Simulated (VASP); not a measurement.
Elastic constants (GPa) of a crystal from PBE GGA, VASP's PBE PAW potentials (set 64) run with VASP:

|  | xx | yy | zz | yz | xz | xy |
|---|---|---|---|---|---|---|
| xx | 72.0 | 31.3 | 31.3 | 0.0 | 0.0 | 0.0 |
| yy | 31.3 | 72.0 | 31.3 | 0.0 | 0.0 | 0.0 |
| zz | 31.3 | 31.3 | 72.0 | 0.0 | 0.0 | 0.0 |
| yz | 0.0 | 0.0 | 0.0 | 35.3 | 0.0 | 0.0 |
| xz | 0.0 | 0.0 | 0.0 | 0.0 | 35.3 | 0.0 |
| xy | 0.0 | 0.0 | 0.0 | 0.0 | 0.0 | 35.3 |

Question: Work out the Voigt, Reuss and Hill moduli, Young's modulus and Poisson's ratio.

Answer: All eigenvalues are positive (smallest 35.3 GPa), so the crystal is stable. K_V = (C11+C22+C33+2(C12+C13+C23))/9 = (216.0 + 2×93.9)/9 = 44.9 GPa; G_V = (216.0 − 93.9 + 3×105.9)/15 = 29.3 GPa. From the compliances, K_R = 44.9 GPa and G_R = 27.3 GPa. Hill: K = 44.9 GPa, G = 28.3 GPa, E = 9KG/(3K+G) = 70.2 GPa, ν = (3K−2G)/(2(3K+G)) = 0.239. K/G = 1.59, below Pugh's 1.75; universal anisotropy A^U = 0.37.

Question: With a density of 5.31 g/cm³, what are the mean sound speeds?

Answer: v_l = √((K+4G/3)/ρ) = 3.95 km/s and v_t = √(G/ρ) = 2.31 km/s. The crystal is GaSb (zinc blende), cubic.

The compound is GaSb in the zinc blende structure. It was relaxed first, which changed the volume by +6 %.
